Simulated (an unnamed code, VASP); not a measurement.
# SiO2 (amorphous SiO2) in two plane-wave programs, part 2 of 2

Aim: how closely do two programs agree when they are given the same cell, functional and k mesh? Of the first pair: The structure shown is the start of the unnamed-code relaxation below; VASP solves that cell, so the two are compared at the walk's first step.

VASP 6.6.1 and the unnamed code.

So far. Step 3 (VASP: single point, PBE, start cell, pair 1): The run ends at a pressure of 2.06 GPa, with forces up to 2.8 eV/Å.

## 6. VASP: single point, PBE, relaxed cell, pair 2

Level of this step: PBE; plane waves and PAW (Si, O) (VASP).

The same cell, functional, mesh and smearing now go to VASP, with its own data sets.

The input, INCAR:

```
SYSTEM = SiO2
PREC = Accurate
ENCUT = 600
EDIFF = 1E-06
NELM = 120
ISMEAR = -1
SIGMA = 0.025
LREAL = Auto
ALGO = Normal
GGA = PE
NBANDS = 328
LORBIT = 11
LWAVE = .FALSE.
LCHARG = .FALSE.
ISIF = 2
LASPH = .TRUE.
GGA_COMPAT = .FALSE.
EFERMI = MIDGAP
NCORE = 2
```

The input, POSCAR:

```
SiO2
1.0
   11.1745380000     -0.0101680000     -0.1673470000
   -0.0101680000     10.8802130000     -0.0801720000
   -0.1673470000     -0.0801720000     11.5079220000
Si O
32 64
Direct
    0.3274900000      0.2406900000      0.6043800000
    0.0175800000      0.1493600000      0.0589000000
    0.3550500000      0.0640200000      0.8126600000
    0.9375800000      0.0101300000      0.4574800000
    0.7702800000      0.2400600000      0.4823500000
    0.6313100000      0.5443100000      0.3096600000
    0.0730300000      0.7812700000      0.0441800000
    0.3827900000      0.8326200000      0.4441500000
    0.6404700000      0.3794600000      0.0881000000
    0.9111100000      0.9534700000      0.2024900000
    0.4298700000      0.2094400000      0.0263400000
    0.9416400000      0.8491900000      0.6849800000
    0.4728500000      0.5697200000      0.7281200000
    0.2444500000      0.1605400000      0.2011800000
    0.6980000000      0.8584000000      0.0634300000
    0.8915700000      0.4752100000      0.3698300000
    0.7012900000      0.4690800000      0.8442000000
    0.0932600000      0.3537300000      0.7261700000
    0.2102900000      0.0457500000      0.4333700000
    0.2953800000      0.3993600000      0.3118800000
    0.9062800000      0.3942700000      0.1238400000
    0.2932700000      0.4395600000      0.9046700000
    0.5192500000      0.3435600000      0.4428800000
    0.1038100000      0.9797300000      0.8754300000
    0.4947100000      0.7774200000      0.2197000000
    0.0345000000      0.5915800000      0.5859900000
    0.8564800000      0.6369100000      0.9747600000
    0.4942800000      0.8544300000      0.7001400000
    0.2942600000      0.5854900000      0.5110300000
    0.7333800000      0.9607100000      0.8100800000
[... 60 atom lines left out ...]
    0.3773500000      0.1601200000      0.1480400000
    0.7764100000      0.5561500000      0.3252900000
    0.9080100000      0.9279400000      0.5691300000
    0.2011800000      0.3066100000      0.6413600000
    0.5898200000      0.4638900000      0.1938300000
    0.1594700000      0.1386100000      0.0871700000
```

The input, KPOINTS:

```
Automatic mesh
0
Gamma
1 1 1
0 0 0
```

The projector-augmented-wave data sets are Si and O (PBE family, release 64).

Started as:

```bash
> mpirun -np 8 vasp_gam
```

Output:

```text
[... set-up lines as in an earlier step ...]
 entering main loop
       N       E                     dE             d eps       ncg     rms          rms(c)
DAV:   1     0.505987893310E+04    0.50599E+04   -0.32388E+05   664   0.170E+03
DAV:   2    -0.396596299139E+03   -0.54565E+04   -0.52875E+04   816   0.387E+02
DAV:   3    -0.846342165499E+03   -0.44975E+03   -0.44713E+03   784   0.118E+02
DAV:   4    -0.855761849994E+03   -0.94197E+01   -0.93779E+01   792   0.185E+01
[...]
DAV:  15    -0.755241437540E+03    0.62848E-04   -0.62241E-05   800   0.419E-02    0.104E-02
DAV:  16    -0.755241437610E+03   -0.69718E-07   -0.67603E-05   784   0.205E-02    0.153E-02
DAV:  17    -0.755241436742E+03    0.86839E-06   -0.49020E-06   680   0.451E-03
   1 F= -.75524144E+03 E0= -.75524144E+03  d E =0.000000E+00
```

OUTCAR, selected parts (step 6):

```text
  Total       -0.8933234     -1.0219550     -1.0366241      0.0715872      0.1218846      0.1532744
  in kB       -1.0232288     -1.1705657     -1.1873680      0.0819972      0.1396089      0.1755633
  external PRESSURE =      -1.1270542 kB  Pullay stress =       0.0000000 kB

 POSITION                                       TOTAL-FORCE (eV/Angst)
 -----------------------------------------------------------------------------------
      3.55596      2.56697      6.88106         0.013767      0.032192     -0.004535
      0.18507      1.62017      0.66290        -0.021179      0.026751     -0.029224
      3.83087      0.62779      9.28748         0.010228     -0.003676      0.011605
     10.40036      0.06401      5.10693        -0.023080     -0.005363      0.023000
      8.52436      2.56540      5.40270        -0.003276     -0.011660     -0.018316
      6.99724      5.89096      3.41426        -0.002444      0.042767      0.013136
      0.80074      8.49610      0.43356         0.017759     -0.005801      0.023001
      4.19471      9.01958      4.98043         0.013785      0.010142     -0.001154
      7.13835      4.11503      0.87625        -0.030388     -0.021599      0.007526
     10.13765     10.34846      2.10133        -0.002903     -0.021831      0.029703
[...]
1.85958      6.79755      6.57865         0.000797     -0.005717     -0.002928
      6.29316      2.76908      0.58258        -0.006338      0.012237     -0.004322
     11.09409      9.32790      1.31439        -0.005649      0.008331     -0.013666
[...]
-----------------------------------------------------------------------------------
    total drift:                               -0.002553      0.003408      0.007589

  FREE ENERGIE OF THE ION-ELECTRON SYSTEM (eV)
  ---------------------------------------------------
  free  energy   TOTEN  =      -755.2414367418 eV

  energy  without entropy=     -755.2414367418  energy(sigma->0) =     -755.24143674

[... 1 part as in an earlier step ...]

[... 2 further parts left out ...]
[key lines of the parts left out:]
E-fermi :   2.6739
```

The run ends at a pressure of -0.11 GPa, with forces up to 0.054 eV/Å.

## 7. Side by side

What differs besides the data sets and the points named for the pairs above, as far as they apply: the cutoff is 420 eV in the unnamed code and 600 eV in VASP (PREC = Accurate, projectors in real space). Total energies have different zeros and are not compared.

The two programs side by side:

```tsv
quantity	unnamed code	VASP	difference
pressure (GPa)	0.01	-0.11	+0.12
gap on the k mesh (eV)	5.521	5.520	0.000
```

The largest component of a force difference here is 50 meV/Å. A gap on the mesh is an upper bound, since the band edges may lie between its points.

## 8. Summary of results

| Property | Result |
| --- | --- |
| r.m.s. force difference (single point, PBE, start cell, pair 1) | 1.6 % of the r.m.s. force |
| r.m.s. force difference (single point, PBE, relaxed cell, pair 2) | 13 meV/Å |

**Reading.** The r.m.s. force difference is 13 meV/Å (single point, PBE, relaxed cell, pair 2), beyond the 12 meV/Å picked in this series as the mark of a large difference. What causes the difference of the single point, PBE, relaxed cell, pair 2 pair stays open here. Such differences can come from data sets, numerical settings and the points named under the comparisons, not from the functional's error against experiment.

[Lines on the potential files, build, host, timing and source positions are cut from VASP's logs without a mark.]

[Logs are printed without paths, hosts, clocks, repeated set-up lines and the standing remarks that a program may print on its own settings, such as how far it seeks lower states.]

[Hosts, paths, dates, database ids (printed as entryN), source tags and the programs' standing remarks are cut or masked in the printed files.]

[VASP runs that did not converge can be left out without a line of their own.]
